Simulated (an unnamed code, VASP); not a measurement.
# Zn2Fe: VASP beside the unnamed code

Wanted: the spread between two codes on one cell, functional and k mesh. The two relaxations start from unlike cells of this crystal (the structure described is the unnamed code's start), so only their ends are compared.

Program: the unnamed code. Level of theory: plane waves, with VASP 6.6.1 beside it; PBE. Results are calculated unless marked as measured.

## (1) Set-up

Symmetry: Fm-3m, No. 225, cubic system. The conventional cell has a = 5.198 Å, b = 5.198 Å, c = 5.198 Å, α = 90.00°, β = 90.00°, γ = 90.00°. Nearest to Zn lie 4 Fe at 2.25 Å. Nearest to Fe lie 8 Zn at 2.25 Å. Farther neighbours are not listed.

## (2) the unnamed code: relaxation of cell and atoms, PBE

The unnamed code runs on its PAW soft_1 files.

The relaxed volume is the usual yardstick between codes: in a stiff, nearly cubic crystal its relative difference is about their pressure difference at one cell divided by the bulk modulus.

input.yaml reads:

```yaml
crystal:
  lattice:
    - [0.0, 2.599, 2.599]
    - [2.599, 0.0, 2.599]
    - [2.599, 2.599, 0.0]
  atoms:
    - { symbol: Zn, position: [0.25, 0.25, 0.25] }
    - { symbol: Zn, position: [0.75, 0.75, 0.75] }
    - { symbol: Fe, position: [0.0, 0.0, 0.0], spin: 3.0 }
magnetization:
  spin_polarized: true
kpoints:
  mp_grid: { grid: [9, 9, 9] }
scf:
  occupations: { method: fermi_dirac, width: 0.05 }
hamiltonian:
  xc: pbe
  pseudopotentials: { kind: paw, paw: { folder: soft_1 } }
relax:
  f_tol: 0.015
  max_steps: 70
  cell: {}
output:
  forces: true
  stress: true
```

On the command line:

```console
$ dft run input.yaml --threads 4 --pin off --max-ram 8192MiB --backend cpu --events-out ev --progress --plain --runs-dir out
```

Numbers of over 12 decimals in the logs are rounded to 6 here.

Output:

```text
Engine: dft, x86_64-unknown-linux-gnu
Pseudopotentials: kind: paw
Pseudopotential: Zn, paw, valence charge 12, recommended cutoff 420 eV (normal), soft_1/Zn.paw
Pseudopotential: Fe, paw, valence charge 16, recommended cutoff 420 eV (normal), soft_1/Fe.paw
Functional definition: PBE
  parameter kappa = 0.804
  parameter beta = 0.066725
  exchange = pbe_x(kappa = kappa, mu = beta*pi^2/3)
  correlation = pbe_c(beta = beta)
Crystal: 3 atoms, lattice volume = 35.111 Å³
Basis set: ecut = 420 eV, 701 PW (Γ), exchange–correlation on 50×50×50 points (8 copies of the dense FFT grid, shifted against one another)
Bands: 26, of which v1, the nominal top of the filled ones, is band 20 counted from 1 (19 counted from 0)
Symmetry: 48 space group operations
Space group: Fm-3m (ITA 225), of the structure as read, at distance tolerance 3.3e-5 Å
Magnetic group: BNS 225.116 (UNI 1618), of the structure as read, at distance tolerance 3.3e-5 Å
k-points: 35 of 729
Non-local potential: Zn, projectors of the file, l = 0: 2, l = 1: 2, l = 2: 3, l = 3: 1
Non-local potential: Fe, projectors of the file, l = 0: 3, l = 1: 2, l = 2: 3, l = 3: 1
PAW form: soft (Blöchl's): semilocal exchange-correlation on the pseudo side does not see the compensation charge
PAW one-centre angular grid: Zn, 590 points (default); XC on 64 Gauss nodes
PAW one-centre angular grid: Fe, 590 points (default); XC on 64 Gauss nodes
Initial density: superposition of atomic densities (chi_scale 0.1, normalization cell)
Starting moments: Σ|m| = 3 μB on 1 of 3 sites
Initial wavefunctions: pseudopotential atomic-orbital guess
Functional: x = pbe(κ = 0.804, μ = 0.219515), c = pbe(β = 0.066725)
SCF iter   1: F=—  HF=-11114.410801 eV  |F-HF|=—  |Δ(HF+E_count)|=         —  Δρ=6.03e-2 (↑4.54e-2 ↓6.03e-2)  dr2=2.59e0  dr2_m=4.94e-2  M=2.653 μB ∫|m|=2.907 μB  β_m=0.30  ethr=3.10e-3  ⟨swp⟩=6.3  Hψ=8941  notcnv=0
Mixer restart at iter 1: flushing history
preconditioner: auto → Kerker (q_TF=auto, 2.788 Å⁻¹)  [metal: Δε(μ)=0.015 eV  Ē_g=10.822 eV  σ=0.050 eV  W_gap=0.08  n_scr=14 (ndim 8)  ℏωp=35.4 eV  f_vac=0.000  D(μ)=1.91/eV (n_scr^D=14)]
spin=Collinear: Kerker preconditioning applied to the charge; magnetization (m = ρ↑ − ρ↓) channel mixes plain (no charge-response kernel on spin).
SCF iter   2: F=—  HF=-11114.401033 eV  |F-HF|=—  |Δ(HF+E_count)|=   9.77e-3  Δρ=3.00e-2 (↑1.93e-2 ↓3.00e-2)  dr2=7.15e-1  dr2_m=5.30e-2  M=2.519 μB ∫|m|=2.797 μB  β_m=0.38  ethr=3.10e-3  ⟨swp⟩=2.0  Hψ=3765  notcnv=0  defer=50
SCF iter   3: F=—  HF=-11115.041743 eV  |F-HF|=—  |Δ(HF+E_count)|=   6.41e-1  Δρ=2.75e-2 (↑1.33e-2 ↓2.75e-2)  dr2=4.45e-1  dr2_m=7.99e-2  M=2.358 μB ∫|m|=2.651 μB  β_m=0.69  ethr=1.79e-3  ⟨swp⟩=2.1  Hψ=2685  notcnv=0  defer=51
SCF iter   4: F=—  HF=-11115.548348 eV  |F-HF|=—  |Δ(HF+E_count)|=   5.07e-1  Δρ=2.16e-2 (↑1.64e-2 ↓2.16e-2)  dr2=1.44e-1  dr2_m=9.14e-2  M=2.119 μB ∫|m|=2.442 μB  β_m=0.78  ethr=1.11e-3  ⟨swp⟩=3.1  Hψ=3476  notcnv=0  defer=54
SCF iter   5: F=—  HF=-11115.725114 eV  |F-HF|=—  |Δ(HF+E_count)|=         —  Δρ=4.84e-2 (↑9.48e-3 ↓4.84e-2)  dr2=6.14e-1  dr2_m=2.47e-1  M=1.631 μB ∫|m|=1.963 μB  β_m=0.85  ethr=3.60e-4  ⟨swp⟩=2.9  Hψ=4333  notcnv=0  defer=56
Mixer restart at iter 5: flushing history
SCF iter   6: F=—  HF=-11115.969672 eV  |F-HF|=—  |Δ(HF+E_count)|=   2.45e-1  Δρ=4.61e-2 (↑4.61e-2 ↓1.71e-2)  dr2=8.26e-1  dr2_m=7.90e-2  M=1.548 μB ∫|m|=1.843 μB  β_m=0.71  ethr=3.60e-4  ⟨swp⟩=4.0  Hψ=4397  notcnv=0  defer=56
SCF iter   7: F=—  HF=-11115.687828 eV  |F-HF|=—  |Δ(HF+E_count)|=   2.82e-1  Δρ=1.19e-2 (↑2.42e-3 ↓1.19e-2)  dr2=5.19e-2  dr2_m=1.44e-2  M=1.528 μB ∫|m|=1.825 μB  β_m=0.75  ethr=3.60e-4  ⟨swp⟩=3.1  Hψ=4449  notcnv=0  defer=58
SCF iter   8: F=—  HF=-11115.681691 eV  |F-HF|=—  |Δ(HF+E_count)|=   6.14e-3  Δρ=4.91e-3 (↑1.66e-3 ↓4.91e-3)  dr2=9.21e-3  dr2_m=2.10e-3  M=1.516 μB ∫|m|=1.802 μB  β_m=0.63  ethr=1.30e-4  ⟨swp⟩=2.2  Hψ=2879  notcnv=0  defer=57
SCF iter   9: F=—  HF=-11115.679037 eV  |F-HF|=—  |Δ(HF+E_count)|=   2.65e-3  Δρ=8.37e-4 (↑8.37e-4 ↓7.07e-4)  dr2=6.04e-4  dr2_m=4.68e-5  M=1.509 μB ∫|m|=1.791 μB  β_m=0.72  ethr=2.30e-5  ⟨swp⟩=2.0  Hψ=3215  notcnv=0  defer=57
SCF iter  10: F=—  HF=-11115.679219 eV  |F-HF|=—  |Δ(HF+E_count)|=   1.82e-4  Δρ=6.33e-4 (↑5.91e-4 ↓6.33e-4)  dr2=3.93e-4  dr2_m=2.68e-6  M=1.514 μB ∫|m|=1.794 μB  β_m=0.86  ethr=1.51e-6  ⟨swp⟩=2.6  Hψ=2957  notcnv=0  defer=57
SCF iter  11: F=—  HF=-11115.679234 eV  |F-HF|=—  |Δ(HF+E_count)|=   1.50e-5  Δρ=2.07e-4 (↑1.07e-4 ↓2.07e-4)  dr2=4.21e-5  dr2_m=1.83e-6  M=1.515 μB ∫|m|=1.796 μB  β_m=0.93  ethr=9.82e-7  ⟨swp⟩=2.0  Hψ=2161  notcnv=0  defer=57
SCF iter  12: F=—  HF=-11115.679231 eV  |F-HF|=—  |Δ(HF+E_count)|=   3.28e-6  Δρ=6.15e-5 (↑4.54e-5 ↓6.15e-5)  dr2=3.52e-6  dr2_m=1.42e-7  M=1.514 μB ∫|m|=1.795 μB  β_m=0.93  ethr=1.05e-7  ⟨swp⟩=1.8  Hψ=2242  notcnv=0  defer=57
[...]
SCF iter   8: F=—  HF=-11117.343492 eV  |F-HF|=—  |Δ(HF+E_count)|=   1.30e-6  Δρ=6.75e-6 (↑6.02e-6 ↓6.75e-6)  dr2=8.64e-8  dr2_m=1.24e-9  M=2.389 μB ∫|m|=2.774 μB  β_m=0.99  ethr=4.10e-9  ⟨swp⟩=2.0  Hψ=3261  notcnv=0
SCF iter   9: F=-11117.343492 eV  HF=-11117.343492 eV  |F-HF|=7.54e-8  |Δ(HF+E_count)|=   3.35e-8  Δρ=9.46e-6 (↑3.45e-6 ↓9.46e-6)  dr2=9.24e-8  dr2_m=5.30e-9  M=2.389 μB ∫|m|=2.774 μB  ethr=2.16e-10  ⟨swp⟩=2.1  Hψ=6509  notcnv=0
SCF 7 converged in 9 iterations: F = -11117.343492 eV  dr2 = 9.24e-8
relax step   7: F+E_penalty+E_count = -11117.34349204 eV  Δ(F+E_penalty+E_count) = -3.929e-3 eV  max|allowed force component| = 9.406e-17 eV/Å  Δτ_max = 0.0000 Å  P = +0.397 GPa  Ω = 48.703 Å³  energy of the carried Pulay correction = -6.095e-4 eV  (9 SCF iters, dr2 threshold 3.00e-7 eV, accepted)
[...]
relax step   8: F+E_penalty+E_count = -11117.34361686 eV  Δ(F+E_penalty+E_count) = -1.248e-4 eV  max|allowed force component| = 1.449e-16 eV/Å  Δτ_max = 0.0000 Å  P = +0.036 GPa  Ω = 48.946 Å³  energy of the carried Pulay correction = -8.126e-4 eV  (8 SCF iters, dr2 threshold 3.00e-7 eV, accepted)
[...]
relax step   9: F+E_penalty+E_count = -11117.34440247 eV  Δ(F+E_penalty+E_count) = -7.856e-4 eV  max|allowed force component| = 1.218e-16 eV/Å  Δτ_max = 0.0000 Å  P = +0.017 GPa  Ω = 48.946 Å³  stress off target by 1.74e-2 GPa  SCF on the basis re-selected at this cell (its energy is not comparable with the rows above)  (11 SCF iters)
basis re-selected at this cell: Δ(F+E_penalty+E_count) = -7.856e-4 eV, ΔP = -0.018 GPa vs the last step (what re-selecting the basis moved, of the pressure what is left beyond the Pulay correction that the steps carried, after the strain that the cell walked since its last selection, with what the two solves' SCF thresholds leave and, on support functions, any second-order correction that the steps lacked; it is no m [...]
SCF converged after 11 iterations
Magnetization: 2.4001 μB (21.2001 up, 18.7999 down)
Absolute magnetization: 2.7942 μB (∫|ρ↑−ρ↓|, with the PAW one-centre terms)
Spin contamination: 0.1429 ħ² per cell (⟨S²⟩ above its minimum at these occupations)
Per-site moments (μB) at R_I (Å): [(-0.024065, 1.037173), (-0.024065, 1.037173), (2.436416, 1.037173)]
Free energy (F): -11117.344402 eV
Harris-Foulkes:  -11117.344402 eV  (|F-HF|=1.82e-12)
Internal energy: -11117.320432 eV  (E = F + TS)
E sigma→0 (E₀):  -11117.332417 eV
Entropy (-TS):   -0.023970 eV (-7.990 meV/atom)
Fermi energy:    10.266826 eV
--- Per-component energies (eV) ---
  E_band       = -251.906743
  E_kinetic    = 624.110270
  E_local      = -6564.038038  (includes V_loc(G=0)·N_el)
  E_nonlocal   = 1926.407355
  E_hartree    = 2583.133392
  E_xc         = -266.031201
  E_vxc        = -242.126129  (∫ρ·V_xc dr)
  E_paw        = -5175.531691  (= ΣΔE_a)
  E_vpaw       = -1162.525527  (= ΣTr[D̂ρ^β])
  E_aug_tail   = -0.001436  (compensation charges beyond the density's cutoff)
  E_ewald      = -4245.369083
  E_smearing   = -0.023970  (= −TS)
  E_closure    = 0.000000  (closes the sum)
  Σ components = -11117.344402   (vs F -11117.344402, Δ=0.00e0)
--- Forces (eV/Å), atoms counted from 1 ---
  atom   1  Zn     0.00000000     0.00000000     0.00000000
  atom   2  Zn    -0.00000000    -0.00000000    -0.00000000
  atom   3  Fe    -0.00000000     0.00000000     0.00000000
  max |Σ_I F_I| component: 3.01e-17 eV/Å
--- Stress (GPa, compression-positive) ---
        0.017408       0.000000       0.000000
        0.000000       0.017408       0.000000
        0.000000       0.000000       0.017408
  P = ⅓ Tr σ = 0.0174 GPa (0.174 kbar)
--- Relaxed structure (7 steps of the walk, 7 accepted, 2 SCFs on fresh bases) ---
  F+E_penalty+E_count = -11117.34440247 eV   max|allowed force component| = 1.218e-16 eV/Å   (the final SCF, on the basis selected at the relaxed cell)
  cell:  # Å, volume = 48.9464 Å³
    - [0, 2.903333, 2.903333]
    - [2.903333, 0, 2.903333]
    - [2.903333, 2.903333, 0]
  atoms:
    - { symbol: Zn, position: [0.250000, 0.250000, 0.250000] }
    - { symbol: Zn, position: [0.750000, 0.750000, 0.750000] }
    - { symbol: Fe, position: [0, 0, 0] }
```

Elapsed: 9.2 s, on 4 threads of AMD EPYC 9R14 (Zen 4), shared host; peak memory 0.47 GiB.

(Continued in part 2 of 2.)

[Lines on the potential files, build, host, timing and source positions are cut from VASP's logs without a mark.]

[Logs are printed without paths, hosts, clocks, repeated set-up lines and the standing remarks that a program may print on its own settings, such as how far it seeks lower states.]

[Hosts, paths, dates, database ids (printed as entryN), source tags and the programs' standing remarks are cut or masked in the printed files.]

[VASP runs that did not converge can be left out without a line of their own.]
